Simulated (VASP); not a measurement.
A convergence study with VASP on HfB$_{2}$ (AlB2 type): one setting is varied, all else stays as given below, so the limit is that of these other settings. The cell's lengths are 1 % over those of the tabulated start and one atom is moved, so it is off equilibrium.

```xyz
3
Lattice="1.5857 -2.7465 0.0000 1.5857 2.7465 0.0000 0.0000 0.0000 3.5148" Properties=species:S:1:pos:R:3 pbc="T T T"
Hf     0.0000     0.0000     0.0000
B      1.5857     0.9155     1.7574
B      1.6463    -0.9155     1.7574
```

Computed with PBE GGA, VASP's PBE PAW potentials (set 64) (plane waves; VASP). The tightest run used: 1000 eV cut-off, 12×12×10 Γ-centred mesh, first-order Methfessel-Paxton smearing of 0.10 eV, potentials Hf_pv B.

### Question
The settings run are ENCUT = 250; ENCUT = 300; ENCUT = 350; ENCUT = 400; ENCUT = 450; ENCUT = 500; ENCUT = 550; ENCUT = 600; ENCUT = 650; ENCUT = 700; ENCUT = 750; ENCUT = 800; ENCUT = 850; ENCUT = 1000. From which on does the stress (every component) stay within 0.5 GPa of the tightest run?

### Answer
From ENCUT = 350 on: it is off by 0.37 there and by no more than 0.5 in any finer run, while ENCUT = 300 is off by 1.66.
| setting | E (eV/atom) | pressure (GPa) | largest force (eV/Å) | plane waves | difference judged (GPa) |
|---|---|---|---|---|---|
| ENCUT = 250 | -8.7423 | -10.42 | 0.885 | 288 | 4.53 |
| ENCUT = 300 | -8.7758 | -7.49 | 0.883 | 376 | 1.66 |
| ENCUT = 350 | -8.7850 | -6.25 | 0.893 | 468 | 0.37 |
| ENCUT = 400 | -8.7860 | -5.96 | 0.892 | 566 | 0.07 |
| ENCUT = 450 | -8.7862 | -5.93 | 0.892 | 690 | 0.03 |
| ENCUT = 500 | -8.7865 | -5.94 | 0.892 | 789 | 0.04 |
| ENCUT = 550 | -8.7869 | -5.96 | 0.891 | 915 | 0.05 |
| ENCUT = 600 | -8.7873 | -5.96 | 0.891 | 1046 | 0.06 |
| ENCUT = 650 | -8.7876 | -5.95 | 0.891 | 1184 | 0.05 |
| ENCUT = 700 | -8.7878 | -5.92 | 0.892 | 1308 | 0.02 |
| ENCUT = 750 | -8.7878 | -5.90 | 0.892 | 1446 | 0.00 |
| ENCUT = 800 | -8.7878 | -5.90 | 0.892 | 1600 | 0.01 |
| ENCUT = 850 | -8.7878 | -5.90 | 0.891 | 1749 | 0.01 |
| ENCUT = 1000 | -8.7878 | -5.90 | 0.892 | 2220 | 0.00 |

Left out are rungs that failed or repeat a setting and relaxations that didn't move; long series are thinned to 24 rows.

The compound is HfB2 in the AlB2 type structure. The cell was not relaxed at this level, it is distorted from the ideal structure.
